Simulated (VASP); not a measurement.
These are RPBE GGA, VASP's PBE PAW potentials (set 64) (plane waves; VASP) values and carry that method's errors.

A VASP calculation is set up with these files.

KPOINTS:
```
k-points along high-symmetry lines
15
Line-mode
Reciprocal
  0.000000   0.000000   0.000000 ! GAMMA
  0.500000  -0.500000   0.500000 ! H

  0.500000  -0.500000   0.500000 ! H
  0.000000  -0.000000   0.500000 ! N

  0.000000  -0.000000   0.500000 ! N
  0.000000   0.000000   0.000000 ! GAMMA

  0.000000   0.000000   0.000000 ! GAMMA
  0.250000   0.250000   0.250000 ! P

  0.250000   0.250000   0.250000 ! P
  0.500000  -0.500000   0.500000 ! H

  0.250000   0.250000   0.250000 ! P
  0.000000  -0.000000   0.500000 ! N
```

### POSCAR
```
Na
1
   -2.1380841629     2.1380841629     2.1380841629
    2.1380841629    -2.1380841629     2.1380841629
    2.1380841629     2.1380841629    -2.1380841629
Na
1
Direct
  0.0000000000   1.0000000000   1.0000000000
```

INCAR:
```
SYSTEM = Na
PREC = Accurate
ENCUT = 520
EDIFF = 1E-7
NELM = 100
ALGO = Normal
LREAL = .FALSE.
LASPH = .TRUE.
ISMEAR = 0
SIGMA = 0.05
GGA = RP
LWAVE = .FALSE.
LCHARG = .FALSE.
LORBIT = 11
ICHARG = 11
```

POTCAR, in this order: Na_pv (PBE.64 set). Program: vasp_std. Read from the step before: CHGCAR.

Output of the run:

File OUTCAR:
```
 ion  position               nearest neighbor table
   1  0.000  0.000  0.000-
  LATTYP: Found a body centered cubic cell.
 ALAT       =     4.2761683258
 Subroutine PRICEL returns:
 Original cell was already a primitive cell.
 Subroutine GETGRP returns: Found 48 space group operations
The static configuration has the point symmetry O_h .
The dynamic configuration has the point symmetry O_h .
 Subroutine INISYM returns: Found 48 space group operations
   k-points           NKPTS =     90   k-points in BZ     NKDIM =     90   number of bands    NBANDS=      7
   number of dos      NEDOS =    301   number of ions     NIONS =      1
   total plane-waves  NPLWV =  21952
   dimension x,y,z NGX =    28 NGY =   28 NGZ =   28
   dimension x,y,z NGXF=    56 NGYF=   56 NGZF=   56
   ions per type =               1
   PREC   = accura    normal or accurate (medium, high low for compatibility)
   ISTART =      0    job   : 0-new  1-cont  2-samecut
   ICHARG =     11    charge: 1-file 2-atom 10-const
   ISPIN  =      1    spin polarized calculation?
   LNONCOLLINEAR =      F non collinear calculations
   LSORBIT =      F    spin-orbit coupling
   INIWAV =      1    electr: 0-lowe 1-rand  2-diag
   ENCUT  =  520.0 eV  38.22 Ry    6.18 a.u.   6.89  6.89  6.89*2*pi/ulx,y,z
   NELM   =    100;   NELMIN=  2; NELMDL= -5     # of ELM steps
   EDIFF  = 0.1E-06   stopping-criterion for ELM
   LREAL  =      F    real-space projection
   NLSPLINE    = F    spline interpolate recip. space projectors
   LMAXMIX     =    2 max onsite mixed and CHGCAR
   VOSKOWN=      0    Vosko Wilk Nusair interpolation
   EDIFFG = 0.1E-05   stopping-criterion for IOM
   NSW    =      0    number of steps for IOM
   NBLOCK =      1;   KBLOCK =      1    inner block; outer block
   IBRION =     -1    ionic relax: 0-MD 1-quasi-New 2-CG
   NFREE  =      0    steps in history (QN), initial steepest desc. (CG)
   ISIF   =      2    stress and relaxation
   ISYM   =      2    0-nonsym 1-usesym 2-fastsym
   TEIN   =    0.0    initial temperature
   TEBEG  =    0.0;   TEEND  =   0.0 temperature during run
   SMASS  =  -3.00    Nose mass-parameter (am)
   PSTRESS=    0.0 pullay stress
   NELECT =       7.0000    total number of electrons
   EFERMI =   0.00;   METHOD = LEGACY
   ISMEAR =     0;   SIGMA  =   0.05  broadening in eV -4-tet -1-fermi 0-gaus
   IALGO  =     38    algorithm
   LDIAG  =      T    sub-space diagonalisation (order eigenvalues)
   IMIX   =      4    mixing-type and parameters
     AMIX     =   0.40;   BMIX     =  1.00
     AMIX_MAG =   1.60;   BMIX_MAG =  1.00
     AMIN     =   0.10
   GGA     = RP    functional components
   VOSKOWN =     0    Vosko Wilk Nusair interpolation
   LHFCALC =     F    Hartree Fock is set to
   LHFONE  =     F    Hartree Fock one center treatment
   AEXX    =    0.0000 exact exchange contribution
   IVDW    =     0    specifies the selected vdW correction
   LEPSILON=     F    determine dielectric tensor
   LRPA    =     F    only Hartree local field effects (RPA)
  energy-cutoff  :      520.00
  volume of cell :       39.10
      direct lattice vectors                 reciprocal lattice vectors
    -2.138084163  2.138084163  2.138084163     0.000000000  0.233854218  0.233854218
     2.138084163 -2.138084163  2.138084163     0.233854218  0.000000000  0.233854218
     2.138084163  2.138084163 -2.138084163     0.233854218  0.233854218  0.000000000
 k-point     1 :   0.0000 0.0000 0.0000  plane waves:    1055
 k-point     2 :   0.0357-0.0357 0.0357  plane waves:    1056
 k-point     3 :   0.0714-0.0714 0.0714  plane waves:    1032
 k-point     4 :   0.1071-0.1071 0.1071  plane waves:    1036
 k-point     5 :   0.1429-0.1429 0.1429  plane waves:    1028
 k-point     6 :   0.1786-0.1786 0.1786  plane waves:    1040
 k-point     7 :   0.2143-0.2143 0.2143  plane waves:    1052
 k-point     8 :   0.2500-0.2500 0.2500  plane waves:    1044
 k-point     9 :   0.2857-0.2857 0.2857  plane waves:    1048
 k-point    10 :   0.3214-0.3214 0.3214  plane waves:    1040
 k-point    11 :   0.3571-0.3571 0.3571  plane waves:    1056
...
```

OSZICAR:
```
       N       E                     dE             d eps       ncg     rms          rms(c)
DAV:   1     0.209143683396E+02    0.20914E+02   -0.38863E+03  1260   0.818E+02
DAV:   2    -0.885808869919E+00   -0.21800E+02   -0.21781E+02  1288   0.140E+02
DAV:   3    -0.131316477103E+01   -0.42736E+00   -0.42735E+00  1736   0.284E+01
DAV:   4    -0.131648328678E+01   -0.33185E-02   -0.33185E-02  1610   0.206E+00
DAV:   5    -0.131652731255E+01   -0.44026E-04   -0.44026E-04  1547   0.207E-01
DAV:   6    -0.131652859653E+01   -0.12840E-05   -0.12840E-05  1624   0.318E-02
DAV:   7    -0.131652863733E+01   -0.40797E-07   -0.40735E-07  1477   0.514E-03
   1 F= -.13165286E+01 E0= -.13161895E+01  d E =-.678201E-03
```

OUTCAR:
```
 val. band max:        1.1700677418   @ k =   0.0714   0.0714   0.4286

 cond. band min:       1.1896672953   @ k =   0.1071  -0.1071   0.5000



 k-point     1 :       0.0000    0.0000    0.0000
  band No.  band energies     occupation
      1     -24.6478      2.00000
      2     -24.6478      2.00000
      3     -24.6478      2.00000
      4      -2.8719      2.00000
      5      11.7133      0.00000
      6      11.7133      0.00000
      7      11.7133      0.00000

 k-point     2 :       0.0357   -0.0357    0.0357
  band No.  band energies     occupation
      1     -24.6483      2.00000
      2     -24.6480      2.00000
      3     -24.6480      2.00000
      4      -2.8286      2.00000
      5      11.1979      0.00000
      6      11.1979      0.00000
      7      11.7215      0.00000

 k-point     3 :       0.0714   -0.0714    0.0714
  band No.  band energies     occupation
      1     -24.6496      2.00000
      2     -24.6488      2.00000
      3     -24.6488      2.00000
      4      -2.6989      2.00000
      5      10.3523      0.00000
      6      10.3523      0.00000
      7      10.6858      0.00000

 k-point     4 :       0.1071   -0.1071    0.1071
  band No.  band energies     occupation
      1     -24.6518      2.00000
      2     -24.6500      2.00000
      3     -24.6499      2.00000
      4      -2.4834      2.00000
      5       9.5157      0.00000
      6       9.5157      0.00000
      7       9.7284      0.00000

 k-point     5 :       0.1429   -0.1429    0.1429
  band No.  band energies     occupation
      1     -24.6544      2.00000
      2     -24.6515      2.00000
      3     -24.6515      2.00000
      4      -2.1832      2.00000
      5       8.7379      0.00000
      6       8.7379      0.00000
      7       8.8523      0.00000

 k-point     6 :       0.1786   -0.1786    0.1786
  band No.  band energies     occupation
      1     -24.6573      2.00000
      2     -24.6535      2.00000
...
```

The density is held fixed in this step, so its total energy and stress have no physical meaning. The occupations and the printed band edges come from filling the k-points of the path alone, so they don't give the true Fermi level. Na is a metal, and the small step between those edges is no band gap.

The compound is Na in the bcc structure. It was relaxed first.
